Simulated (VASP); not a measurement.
A (110) film of ZnS (zinc blende), modelled as a strained bulk cell without surfaces. The strain is along [001], the other in-plane axis is held at its unstrained length, and the normal axis and ions are relaxed with PBEsol. Gaps from PBEsol in VASP (PAW), over mesh and path in the film cell's folded zone.

```json
[
 {"strain (%)": "-1", "gap (eV)": "2.074"},
 {"strain (%)": "+1", "gap (eV)": "2.043"}
]
```

Task: Take the line through the two rows and predict the gap at +2 %.

Result: The slope is -0.015 eV per cent, which gives 2.058 + (-0.015)(+2) = 2.03 eV. The run gave 1.99 eV, -0.04 eV from the line. The two rows lie on either side of zero strain, where the degenerate valence-band top splits under strain of either sign, so the gap need not be linear across it.

The compound is ZnS in the zinc blende structure.
